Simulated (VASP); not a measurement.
Output of a VASP run:

File OSZICAR:
```
       N       E                     dE             d eps       ncg     rms          rms(c)
DAV:   1     0.318261480673E+03    0.31826E+03   -0.17469E+04  1916   0.226E+03
DAV:   2     0.767497079633E+01   -0.31059E+03   -0.30224E+03  1826   0.403E+02
DAV:   3    -0.194587390141E+02   -0.27134E+02   -0.25969E+02  2372   0.159E+02
DAV:   4    -0.202912411039E+02   -0.83250E+00   -0.82773E+00  2546   0.301E+01
DAV:   5    -0.203002270525E+02   -0.89859E-02   -0.89792E-02  2708   0.277E+00    0.175E+01
DAV:   6    -0.184444609283E+02    0.18558E+01   -0.32889E+01  2096   0.130E+02    0.805E+00
DAV:   7    -0.170697854305E+02    0.13747E+01   -0.84901E+00  2248   0.953E+01    0.526E+00
DAV:   8    -0.170645404360E+02    0.52450E-02   -0.56598E-01  2538   0.874E+00    0.347E+00
DAV:   9    -0.170675258645E+02   -0.29854E-02   -0.36850E-01  2822   0.144E+01    0.215E+00
DAV:  10    -0.170317371273E+02    0.35789E-01   -0.17292E-01  2960   0.111E+01    0.171E-01
DAV:  11    -0.170328323722E+02   -0.10952E-02   -0.15260E-02  2542   0.135E+00    0.237E-01
DAV:  12    -0.170326555460E+02    0.17683E-03   -0.35467E-04  2792   0.253E-01    0.926E-02
DAV:  13    -0.170326120322E+02    0.43514E-04   -0.22556E-04  2734   0.170E-01    0.138E-02
DAV:  14    -0.170326126604E+02   -0.62812E-06   -0.16269E-05  1968   0.460E-02    0.101E-02
DAV:  15    -0.170326126981E+02   -0.37783E-07   -0.22678E-07  1020   0.915E-03
   1 F= -.17032613E+02 E0= -.17031733E+02  d E =-.170326E+02
       N       E                     dE             d eps       ncg     rms          rms(c)
DAV:   1    -0.171044829131E+02   -0.71870E-01   -0.11656E+00  2028   0.202E+01    0.212E+00
DAV:   2    -0.170563475610E+02    0.48135E-01   -0.58170E-01  1952   0.182E+01    0.921E-01
DAV:   3    -0.170347391547E+02    0.21608E-01   -0.13442E-01  2066   0.103E+01    0.472E-01
DAV:   4    -0.170332257569E+02    0.15134E-02   -0.54621E-03  2742   0.139E+00    0.325E-01
DAV:   5    -0.170325429492E+02    0.68281E-03   -0.28020E-03  2876   0.126E+00    0.125E-01
DAV:   6    -0.170323978455E+02    0.14510E-03   -0.52267E-04  2792   0.414E-01    0.478E-02
DAV:   7    -0.170323886338E+02    0.92118E-05   -0.14828E-04  2812   0.180E-01    0.109E-02
DAV:   8    -0.170323889539E+02   -0.32014E-06   -0.14091E-05  2078   0.435E-02    0.230E-03
DAV:   9    -0.170323888992E+02    0.54736E-07   -0.35810E-07   950   0.110E-02
   2 F= -.17032389E+02 E0= -.17031612E+02  d E =0.223799E-03
       N       E                     dE             d eps       ncg     rms          rms(c)
DAV:   1    -0.170559323207E+02   -0.23543E-01   -0.35853E-01  2014   0.111E+01    0.122E+00
DAV:   2    -0.170416834295E+02    0.14249E-01   -0.19589E-01  1976   0.105E+01    0.560E-01
DAV:   3    -0.170337128503E+02    0.79706E-02   -0.46450E-02  2030   0.627E+00    0.249E-01
DAV:   4    -0.170333601970E+02    0.35265E-03   -0.19666E-03  2752   0.703E-01    0.186E-01
DAV:   5    -0.170331543229E+02    0.20587E-03   -0.92886E-04  2868   0.720E-01    0.672E-02
DAV:   6    -0.170331043064E+02    0.50016E-04   -0.15845E-04  2778   0.229E-01    0.310E-02
DAV:   7    -0.170330986212E+02    0.56852E-05   -0.51681E-05  2800   0.108E-01    0.534E-03
DAV:   8    -0.170330981859E+02    0.43527E-06   -0.46791E-06  1670   0.236E-02
   3 F= -.17033098E+02 E0= -.17032265E+02  d E =-.485488E-03
```

**OUTCAR**
```
------------------------ aborting loop because EDIFF is reached ----------------------------------------
  FORCE on cell =-STRESS in cart. coord.  units (eV):
  Direction    XX          YY          ZZ          XY          YZ          ZX
  --------------------------------------------------------------------------------------
  Total       -0.0028105     -0.0028105     -0.0028105      0.0000000     -0.0000000     -0.0000000
  in kB       -0.0879119     -0.0879119     -0.0879119      0.0000000     -0.0000000     -0.0000000
  external PRESSURE =      -0.0879119 kB  Pullay stress =       0.0000000 kB
  volume of cell :       51.22
      direct lattice vectors                 reciprocal lattice vectors
     3.713783901  0.000000000  0.000000000     0.269267148 -0.000000000 -0.000000000
     0.000000000  3.713783901 -0.000000000    -0.000000000  0.269267148  0.000000000
     0.000000000 -0.000000000  3.713783901    -0.000000000  0.000000000  0.269267148
  FREE ENERGIE OF THE ION-ELECTRON SYSTEM (eV)
  ---------------------------------------------------
  free  energy   TOTEN  =       -17.0330981859 eV

  energy  without entropy=      -17.0305993137  energy(sigma->0) =      -17.03226523

 reached required accuracy - stopping structural energy minimisation
```
(Selected blocks of OUTCAR.)

POSCAR:
```
Cu3Au
1
    3.7086397520     0.0000000000     0.0000000000
    0.0000000000     3.7086397520    -0.0000000000
   -0.0000000000     0.0000000000     3.7086397520
Cu Au
3 1
Direct
  0.0000000000   0.5000000000   0.5000000000
  0.5000000000   0.0000000000   0.5000000000
  0.5000000000   0.5000000000   0.0000000000
  0.0000000000   0.0000000000   0.0000000000
```

Task: Reconstruct the remaining input files.

Result: Several could match; the one computed here: the input of the run itself, PBEsol GGA, plane waves, VASP's PBE PAW potentials (set 64).

File KPOINTS:
```
Automatic mesh
0
Gamma
8 8 8
0 0 0
```

INCAR:
```
SYSTEM=Cu3Au
LMAXMIX=6   ! l cut-off of mixed one-centre charges
ISIF=3
SIGMA=0.1   ! width (eV)
EDIFFG=-0.02   ! ionic stop
ENCUT=400   ! plane-wave cut-off (eV)
GGA=PS   ! PBEsol
LASPH=.TRUE.   ! aspherical one-centre terms
EDIFF=1E-6
PREC=Accurate
NSW=60   ! most ionic steps
IBRION=2   ! conjugate gradients
NELM=100   ! most electronic steps
LREAL=.FALSE.   ! projection in real space or not
LWAVE=.FALSE.
ISMEAR=1
ALGO=Normal
LCHARG=.FALSE.
```

POTCAR, in this order: Cu Au (PBE.64 set). Program: vasp_std.

The compound is Cu3Au in the L1_2 structure. This run relaxes it. Symmetry was kept, so distortions that lower it aren't found. The start is the result of an earlier pass.
